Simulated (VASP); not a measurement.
All values below come from PBEsol GGA, VASP's PBE PAW potentials (set 64) (plane waves; VASP).

Input for VASP

**KPOINTS**
```
Automatic mesh
0
G
 19 19 19
```

**POSCAR**
```
Li
1.0
 -1.3617741680   1.3617741680   1.3617741680
  1.3617741680  -1.3617741680   1.3617741680
  1.3617741680   1.3617741680  -1.3617741680
Li
1
Cartesian
  0.0000000000   0.0000000000   0.0000000000
```

**INCAR**
```
! general
SYSTEM  = Li
PREC    = Accurate
ENCUT   = 620   ! plane-wave cut-off (eV)
LREAL   = .FALSE.
LASPH   = .TRUE.

! electronic loop
EDIFF   = 1E-6
NELM    = 100   ! most electronic steps
ALGO    = Normal   ! blocked Davidson

! smearing
ISMEAR  = 1   ! Methfessel-Paxton
SIGMA   = 0.1   ! width (eV)

! functional
GGA     = PS   ! PBEsol

! ions
IBRION  = 2   ! conjugate gradients
NSW     = 40
ISIF    = 3   ! ions, shape and volume
EDIFFG  = -0.02
PSTRESS = 300

! output
LWAVE   = .FALSE.
LCHARG  = .FALSE.
```

POTCAR, in this order: Li_sv (PBE.64 set). Program: vasp_std.

What VASP printed:

OSZICAR:
```
       N       E                     dE             d eps       ncg     rms          rms(c)
DAV:   1     0.131213835482E+01    0.13121E+01   -0.93206E+02  2285   0.520E+02
DAV:   2    -0.129850913409E+01   -0.26106E+01   -0.23800E+01  3110   0.590E+01
DAV:   3    -0.136106804175E+01   -0.62559E-01   -0.60991E-01  2570   0.753E+00
DAV:   4    -0.136172067694E+01   -0.65264E-03   -0.65235E-03  2960   0.695E-01
DAV:   5    -0.136172561549E+01   -0.49385E-05   -0.49386E-05  2685   0.388E-02    0.858E-01
DAV:   6    -0.137510377629E+01   -0.13378E-01   -0.46779E-03  2250   0.622E-01    0.556E-01
DAV:   7    -0.138606299968E+01   -0.10959E-01   -0.17988E-02  2310   0.114E+00    0.667E-02
DAV:   8    -0.138613186461E+01   -0.68865E-04   -0.31907E-04  2785   0.192E-01    0.126E-02
DAV:   9    -0.138612966538E+01    0.21992E-05   -0.21288E-05  2570   0.660E-02    0.152E-03
DAV:  10    -0.138613145625E+01   -0.17909E-05   -0.29487E-06  2355   0.224E-02    0.170E-03
DAV:  11    -0.138613150899E+01   -0.52735E-07   -0.68783E-07  2400   0.862E-03
   1 F= 0.50527961E+00 E0= 0.50531399E+00  d E =0.505280E+00
```

**OUTCAR**
```
------------------------ aborting loop because EDIFF is reached ----------------------------------------
  FORCE on cell =-STRESS in cart. coord.  units (eV):
  Direction    XX          YY          ZZ          XY          YZ          ZX
  --------------------------------------------------------------------------------------
  Total        1.8903291      1.8903291      1.8903291      0.0000000      0.0000000      0.0000000
  in kB      299.8283745    299.8283745    299.8283745      0.0000000      0.0000000      0.0000000
  external PRESSURE =      -0.1716255 kB  Pullay stress =     300.0000000 kB
  volume of cell :       10.10
      direct lattice vectors                 reciprocal lattice vectors
    -1.361774168  1.361774168  1.361774168     0.000000000  0.367168075  0.367168075
     1.361774168 -1.361774168  1.361774168     0.367168075  0.000000000  0.367168075
     1.361774168  1.361774168 -1.361774168     0.367168075  0.367168075  0.000000000
 POSITION                                       TOTAL-FORCE (eV/Angst)
 -----------------------------------------------------------------------------------
      0.00000      0.00000      0.00000         0.000000     -0.000000      0.000000
 -----------------------------------------------------------------------------------
    total drift:                                0.000000     -0.000000      0.000000
  FREE ENERGIE OF THE ION-ELECTRON SYSTEM (eV)
  ---------------------------------------------------
  free  energy   TOTEN  =        -1.3861315090 eV

  energy  without entropy=       -1.3860283868  energy(sigma->0) =       -1.38609713
  enthalpy is  TOTEN    =         0.5052796133 eV   P V=        1.8914111223

 reached required accuracy - stopping structural energy minimisation
```
(Selected blocks of OUTCAR.)

The crystal is elemental Li, held in the bcc structure by symmetry and relaxed under an external pressure of 30 GPa. Real lithium is fcc at this pressure, so this is not its stable phase.
